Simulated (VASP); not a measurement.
Collinear spin orders of Li2NiO2 (space group P-3m1), each at the geometry relaxed in the ferromagnetic state (one order's cell is shown).

Here is the system:

```
Li2NiO2
1.0
    3.09469     0.00000     0.00000
   -1.54735     2.68008     0.00000
    0.00000     0.00000     4.99007
Li Ni O
2 1 2
Direct
  0.33333   0.66667   0.85605
  0.66667   0.33333   0.14395
  0.00000   0.00000   0.50000
  0.66667   0.33333   0.73384
  0.33333   0.66667   0.26616
```

All values below come from r2SCAN meta-GGA, VASP's PBE PAW potentials (set 64) (plane waves; VASP). Numerical set-up: 520 eV cut-off, 8×8×6 Γ-centred mesh, Gaussian smearing of 0.050 eV, potentials Li_sv Ni O.

The cells have different k-meshes, which leaves a few meV/atom of noise. The run has a spin-polarised start.

```json
[
 {"order": "moments alternating along a3 (doubled cell)", "energy over the lowest (meV/atom)": "0.0", "largest site moment (μB)": "1.62"},
 {"order": "moments alternating along a1 (doubled cell)", "energy over the lowest (meV/atom)": "3.9", "largest site moment (μB)": "1.64"},
 {"order": "ferromagnetic", "energy over the lowest (meV/atom)": "0.3", "largest site moment (μB)": "1.62"}
]
```

The lowest orders lie within the noise of the differing meshes.

The structure comes from a computed database's Li2NiO2 entry (P-3m1); how it stands against other phases isn't given here. It was relaxed first.
